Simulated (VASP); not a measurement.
Computed with PBEsol GGA, VASP's PBE PAW potentials (set 64) (plane waves; VASP).

VASP ran on this input.

### KPOINTS
```
Automatic mesh
0
Gamma
8 8 4
0 0 0
```

POSCAR:
```
HfS2
1.0
  1.7943541318  -3.1079123147   0.0000000000
  1.7943541318   3.1079123147   0.0000000000
  0.0000000000   0.0000000000   5.9074480166
Hf S
1 2
Cartesian
  0.0000000000   0.0000000000   5.9074480166
  1.7943541318   1.0359728435   1.4459851474
  1.7943541318  -1.0359728435   4.4614628692
```

### INCAR
```
! general
SYSTEM =HfS2
PREC   =Accurate
ENCUT  =480   ! plane-wave cut-off (eV)
LREAL  =.False.   ! projection in real space or not
LASPH  =.True.

! electronic loop
EDIFF  =1E-7
NELM   =100   ! most electronic steps
ALGO   =Normal   ! blocked Davidson
LMAXMIX=6

! smearing
ISMEAR =0
SIGMA  =0.05   ! width (eV)

! functional
GGA    =PS   ! PBEsol

! ions
IBRION =2   ! conjugate gradients
NSW    =40   ! most ionic steps
ISIF   =3   ! ions, shape and volume
EDIFFG =-0.01   ! ionic stop
PSTRESS=10   ! kbar

! output
LWAVE  =.False.
LCHARG =.False.
```

POTCAR, in this order: Hf_pv S (PBE.64 set). Program: vasp_std.

The resulting files:

**OUTCAR**
```
 ion  position               nearest neighbor table
   1  0.000  0.000  0.000-   2 2.53   3 2.53   3 2.53   2 2.53   3 2.53   2 2.53
   2  0.333  0.667  0.245-   1 2.53   1 2.53   1 2.53
   3  0.667  0.333  0.755-   1 2.53   1 2.53   1 2.53
  LATTYP: Found a hexagonal cell.
 ALAT       =     3.5887080832
 C/A-ratio  =     1.6461210775
 Subroutine PRICEL returns:
 Original cell was already a primitive cell.
 Subroutine GETGRP returns: Found 12 space group operations
The static configuration has the point symmetry D_3d.
The dynamic configuration has the point symmetry D_3d.
 Subroutine INISYM returns: Found 12 space group operations
 Subroutine IBZKPT returns following result:
 Found     35 irreducible k-points:

 Following reciprocal coordinates:
            Coordinates               Weight
  0.000000  0.000000  0.000000      1.000000
  0.125000  0.000000  0.000000      6.000000
  0.250000  0.000000  0.000000      6.000000
  0.375000 -0.000000  0.000000      6.000000
  0.500000  0.000000  0.000000      3.000000
  0.125000  0.125000  0.000000      6.000000
  0.250000  0.125000  0.000000     12.000000
  0.375000  0.125000  0.000000     12.000000
  0.250000  0.250000  0.000000      6.000000
  0.375000  0.250000  0.000000      6.000000
  0.000000  0.000000  0.250000      2.000000
  0.125000  0.000000  0.250000      6.000000
  0.000000  0.125000  0.250000      6.000000
  0.250000  0.000000  0.250000      6.000000
  0.000000  0.250000  0.250000      6.000000
  0.375000 -0.000000  0.250000      6.000000
 -0.000000  0.375000  0.250000      6.000000
  0.500000  0.000000  0.250000      6.000000
  0.125000  0.125000  0.250000     12.000000
  0.250000  0.125000  0.250000     12.000000
 -0.125000  0.375000  0.250000     12.000000
  0.375000  0.125000  0.250000     12.000000
 -0.125000  0.500000  0.250000     12.000000
  0.250000  0.250000  0.250000     12.000000
  0.375000  0.250000  0.250000     12.000000
  0.000000  0.000000  0.500000      1.000000
  0.125000  0.000000  0.500000      6.000000
  0.250000  0.000000  0.500000      6.000000
  0.375000 -0.000000  0.500000      6.000000
  0.500000  0.000000  0.500000      3.000000
  0.125000  0.125000  0.500000      6.000000
  0.250000  0.125000  0.500000     12.000000
  0.375000  0.125000  0.500000     12.000000
  0.250000  0.250000  0.500000      6.000000
  0.375000  0.250000  0.500000      6.000000
   k-points           NKPTS =     35   k-points in BZ     NKDIM =     35   number of bands    NBANDS=     15
   number of dos      NEDOS =    301   number of ions     NIONS =      3
   total plane-waves  NPLWV =  32928
   dimension x,y,z NGX =    28 NGY =   28 NGZ =   42
   dimension x,y,z NGXF=    56 NGYF=   56 NGZF=   84
   ions per type =               1   2
   PREC   = accura    normal or accurate (medium, high low for compatibility)
   ISTART =      0    job   : 0-new  1-cont  2-samecut
   ICHARG =      2    charge: 1-file 2-atom 10-const
   ISPIN  =      1    spin polarized calculation?
   LNONCOLLINEAR =      F non collinear calculations
   LSORBIT =      F    spin-orbit coupling
   INIWAV =      1    electr: 0-lowe 1-rand  2-diag
   ENCUT  =  480.0 eV  35.28 Ry    5.94 a.u.   6.41  6.41 10.55*2*pi/ulx,y,z
   NELM   =    100;   NELMIN=  2; NELMDL= -5     # of ELM steps
   EDIFF  = 0.1E-06   stopping-criterion for ELM
   LREAL  =      F    real-space projection
   NLSPLINE    = F    spline interpolate recip. space projectors
   LMAXMIX     =    6 max onsite mixed and CHGCAR
   VOSKOWN=      0    Vosko Wilk Nusair interpolation
   EDIFFG = -.1E-01   stopping-criterion for IOM
   NSW    =     40    number of steps for IOM
...
```

**OSZICAR**
```
...
       N       E                     dE             d eps       ncg     rms          rms(c)
DAV:   1    -0.240692450638E+02   -0.13925E-01   -0.19824E-01  1218   0.336E+00    0.133E+00
DAV:   2    -0.240636300839E+02    0.56150E-02   -0.11804E-02  1190   0.740E-01    0.387E-01
DAV:   3    -0.240618221658E+02    0.18079E-02   -0.32763E-03  1274   0.397E-01    0.255E-01
DAV:   4    -0.240616606179E+02    0.16155E-03   -0.39173E-04  1534   0.146E-01    0.246E-01
DAV:   5    -0.240616468552E+02    0.13763E-04   -0.23604E-05  1334   0.294E-02    0.992E-02
DAV:   6    -0.240616325332E+02    0.14322E-04   -0.26917E-05  1337   0.378E-02    0.323E-02
DAV:   7    -0.240616330236E+02   -0.49044E-06   -0.13306E-06  1358   0.931E-03    0.838E-03
DAV:   8    -0.240616329876E+02    0.36015E-07   -0.23963E-07  1077   0.375E-03
   3 F= -.23654275E+02 E0= -.23654275E+02  d E =-.193931E-02
       N       E                     dE             d eps       ncg     rms          rms(c)
DAV:   1    -0.240620625108E+02   -0.42949E-03   -0.85877E-02  1050   0.175E+00    0.227E-01
DAV:   2    -0.240617519728E+02    0.31054E-03   -0.40852E-03  1148   0.457E-01    0.187E-01
DAV:   3    -0.240616193775E+02    0.13260E-03   -0.14626E-04  1428   0.918E-02    0.984E-02
DAV:   4    -0.240615297840E+02    0.89594E-04   -0.21222E-04  1288   0.976E-02    0.312E-02
DAV:   5    -0.240615278641E+02    0.19199E-05   -0.16146E-05  1484   0.301E-02    0.222E-02
DAV:   6    -0.240615281723E+02   -0.30826E-06   -0.23657E-06  1323   0.104E-02    0.159E-02
DAV:   7    -0.240615289366E+02   -0.76428E-06   -0.20713E-07  1348   0.323E-03    0.241E-03
DAV:   8    -0.240615288347E+02    0.10195E-06   -0.13365E-07   784   0.203E-03    0.184E-03
DAV:   9    -0.240615288385E+02   -0.37871E-08   -0.30510E-08   658   0.102E-03
   4 F= -.23655435E+02 E0= -.23655435E+02  d E =-.116001E-02
       N       E                     dE             d eps       ncg     rms          rms(c)
DAV:   1    -0.240644382375E+02   -0.29094E-02   -0.77505E-01  1050   0.525E+00    0.670E-01
DAV:   2    -0.240616023194E+02    0.28359E-02   -0.36894E-02  1141   0.137E+00    0.550E-01
DAV:   3    -0.240603987497E+02    0.12036E-02   -0.13508E-03  1428   0.279E-01    0.282E-01
DAV:   4    -0.240596118177E+02    0.78693E-03   -0.18594E-03  1267   0.290E-01    0.947E-02
DAV:   5    -0.240595879500E+02    0.23868E-04   -0.14187E-04  1477   0.890E-02    0.672E-02
DAV:   6    -0.240595861359E+02    0.18140E-05   -0.20762E-05  1330   0.308E-02    0.477E-02
DAV:   7    -0.240595886277E+02   -0.24918E-05   -0.19039E-06  1414   0.976E-03    0.734E-03
DAV:   8    -0.240595881222E+02    0.50551E-06   -0.13665E-06  1295   0.616E-03    0.592E-03
DAV:   9    -0.240595881363E+02   -0.14079E-07   -0.14072E-07   918   0.212E-03
   5 F= -.23657271E+02 E0= -.23657271E+02  d E =-.299614E-02
       N       E                     dE             d eps       ncg     rms          rms(c)
DAV:   1    -0.240618336962E+02   -0.22456E-02   -0.17933E-01  1050   0.272E+00    0.328E-01
DAV:   2    -0.240601941512E+02    0.16395E-02   -0.97517E-03  1120   0.704E-01    0.271E-01
DAV:   3    -0.240598934801E+02    0.30067E-03   -0.73044E-04  1386   0.169E-01    0.113E-01
DAV:   4    -0.240597724923E+02    0.12099E-03   -0.17856E-04  1351   0.789E-02    0.497E-02
DAV:   5    -0.240597479839E+02    0.24508E-04   -0.57669E-05  1344   0.485E-02    0.248E-02
DAV:   6    -0.240597496052E+02   -0.16213E-05   -0.67812E-06  1372   0.181E-02    0.124E-02
DAV:   7    -0.240597497859E+02   -0.18078E-06   -0.65255E-07  1344   0.486E-03    0.852E-03
DAV:   8    -0.240597498028E+02   -0.16840E-07   -0.76495E-08   728   0.191E-03
   6 F= -.23658471E+02 E0= -.23658471E+02  d E =-.119926E-02
       N       E                     dE             d eps       ncg     rms          rms(c)
DAV:   1    -0.240774547963E+02   -0.17705E-01   -0.16279E+00  1050   0.821E+00    0.974E-01
DAV:   2    -0.240624830183E+02    0.14972E-01   -0.88483E-02  1120   0.213E+00    0.802E-01
DAV:   3    -0.240597389055E+02    0.27441E-02   -0.69998E-03  1379   0.522E-01    0.325E-01
DAV:   4    -0.240587273244E+02    0.10116E-02   -0.15223E-03  1351   0.232E-01    0.148E-01
DAV:   5    -0.240585075579E+02    0.21977E-03   -0.47174E-04  1323   0.141E-01    0.777E-02
DAV:   6    -0.240585127015E+02   -0.51437E-05   -0.58698E-05  1379   0.545E-02    0.375E-02
DAV:   7    -0.240585136917E+02   -0.99016E-06   -0.52787E-06  1351   0.141E-02    0.252E-02
DAV:   8    -0.240585136508E+02    0.40926E-07   -0.74286E-07  1330   0.556E-03
   7 F= -.23660377E+02 E0= -.23660377E+02  d E =-.310517E-02
       N       E                     dE             d eps       ncg     rms          rms(c)
DAV:   1    -0.240585756529E+02   -0.61961E-04   -0.48853E-02  1050   0.143E+00    0.171E-01
DAV:   2    -0.240581387137E+02    0.43694E-03   -0.26245E-03  1127   0.368E-01    0.141E-01
DAV:   3    -0.240580563963E+02    0.82317E-04   -0.19391E-04  1386   0.877E-02    0.604E-02
DAV:   4    -0.240580225460E+02    0.33850E-04   -0.50535E-05  1351   0.421E-02    0.259E-02
DAV:   5    -0.240580163732E+02    0.61727E-05   -0.15099E-05  1323   0.251E-02    0.130E-02
DAV:   6    -0.240580171033E+02   -0.73009E-06   -0.18371E-06  1379   0.934E-03    0.654E-03
DAV:   7    -0.240580171769E+02   -0.73579E-07   -0.16166E-07   866   0.251E-03
   8 F= -.23660427E+02 E0= -.23660427E+02  d E =-.315530E-02
       N       E                     dE             d eps       ncg     rms          rms(c)
DAV:   1    -0.240603218647E+02   -0.23048E-02   -0.22371E-01  1099   0.330E+00    0.961E-01
DAV:   2    -0.240560319442E+02    0.42899E-02   -0.11845E-02  1106   0.817E-01    0.295E-01
DAV:   3    -0.240546817353E+02    0.13502E-02   -0.22343E-03  1211   0.324E-01    0.140E-01
DAV:   4    -0.240544374121E+02    0.24432E-03   -0.62380E-04  1358   0.175E-01    0.157E-01
DAV:   5    -0.240544327581E+02    0.46540E-05   -0.25050E-05  1358   0.360E-02    0.740E-02
DAV:   6    -0.240544347651E+02   -0.20070E-05   -0.12229E-05  1393   0.233E-02    0.790E-03
DAV:   7    -0.240544349117E+02   -0.14664E-06   -0.42820E-07  1316   0.501E-03    0.516E-03
DAV:   8    -0.240544348161E+02    0.95620E-07   -0.21246E-07   812   0.293E-03
   9 F= -.23660242E+02 E0= -.23660242E+02  d E =0.184546E-03
       N       E                     dE             d eps       ncg     rms          rms(c)
DAV:   1    -0.240589425476E+02   -0.45076E-02   -0.81185E-02  1106   0.199E+00    0.584E-01
DAV:   2    -0.240573987124E+02    0.15438E-02   -0.42873E-03  1106   0.492E-01    0.178E-01
DAV:   3    -0.240569070254E+02    0.49169E-03   -0.78577E-04  1239   0.192E-01    0.831E-02
DAV:   4    -0.240568101649E+02    0.96860E-04   -0.24050E-04  1344   0.108E-01    0.918E-02
DAV:   5    -0.240568044201E+02    0.57448E-05   -0.86730E-06  1351   0.215E-02    0.459E-02
DAV:   6    -0.240568015488E+02    0.28713E-05   -0.43575E-06  1386   0.138E-02    0.436E-03
DAV:   7    -0.240568014614E+02    0.87449E-07   -0.13952E-07  1045   0.294E-03
  10 F= -.23660561E+02 E0= -.23660561E+02  d E =-.134065E-03
       N       E                     dE             d eps       ncg     rms          rms(c)
DAV:   1    -0.240564605032E+02    0.34105E-03   -0.18379E-02  1071   0.860E-01    0.129E-01
DAV:   2    -0.240563973194E+02    0.63184E-04   -0.10178E-03  1393   0.210E-01    0.959E-02
DAV:   3    -0.240563702128E+02    0.27107E-04   -0.28373E-05  1309   0.413E-02    0.569E-02
DAV:   4    -0.240563505527E+02    0.19660E-04   -0.43341E-05  1330   0.470E-02    0.152E-02
DAV:   5    -0.240563503086E+02    0.24409E-06   -0.24120E-06  1493   0.121E-02    0.134E-02
DAV:   6    -0.240563507352E+02   -0.42658E-06   -0.39203E-07  1288   0.446E-03    0.292E-03
DAV:   7    -0.240563509002E+02   -0.16504E-06   -0.25096E-08   637   0.121E-03    0.134E-03
DAV:   8    -0.240563508874E+02    0.12827E-07   -0.51223E-09   588   0.593E-04
  11 F= -.23660655E+02 E0= -.23660655E+02  d E =-.946201E-04
```

**OUTCAR**
```
------------------------ aborting loop because EDIFF is reached ----------------------------------------
  FORCE on cell =-STRESS in cart. coord.  units (eV):
  Direction    XX          YY          ZZ          XY          YZ          ZX
  --------------------------------------------------------------------------------------
  Total        0.4023031      0.4023030      0.4062506      0.0000000      0.0000000     -0.0000000
  in kB       10.1669852     10.1669836     10.2667456      0.0000000      0.0000000     -0.0000000
  external PRESSURE =       0.2002381 kB  Pullay stress =      10.0000000 kB
  volume of cell :       63.40
      direct lattice vectors                 reciprocal lattice vectors
     1.785292354 -3.092216816 -0.000000000     0.280066175 -0.161696294  0.000000000
     1.785292354  3.092216816  0.000000000     0.280066175  0.161696294  0.000000000
    -0.000000000  0.000000000  5.741990596     0.000000000 -0.000000000  0.174155632
  FREE ENERGIE OF THE ION-ELECTRON SYSTEM (eV)
  ---------------------------------------------------
  free  energy   TOTEN  =       -24.0563508874 eV

  energy  without entropy=      -24.0563508874  energy(sigma->0) =      -24.05635089
  enthalpy is  TOTEN    =       -23.6606553314 eV   P V=        0.3956955560

 reached required accuracy - stopping structural energy minimisation
```
(Selected blocks of OUTCAR.)

File CONTCAR:
```
HfS2
   1.00000000000000
     1.7852923539297103   -3.0922168157282779   -0.0000000000000000
     1.7852923539297103    3.0922168157282779    0.0000000000000000
    -0.0000000000000000    0.0000000000000000    5.7419905964470495
  Hf              S
     1     2
Direct
     0.0000000000000000    0.0000000000000000    1.0000000000000000
     0.3333330000000032    0.6666669999999968    0.2526730226536819
     0.6666669999999968    0.3333330000000032    0.7473269773463180
```

Energy and stress use the plane-wave basis of the starting cell. Without a dispersion term in the relaxation, distances and binding between the weakly bound layers, chains or molecules are unreliable, and so is what depends on them.

The compound is HfS2 in the 1T layered structure. This run relaxes it under an external pressure of 1 GPa. Symmetry was kept, so distortions that lower it aren't found.
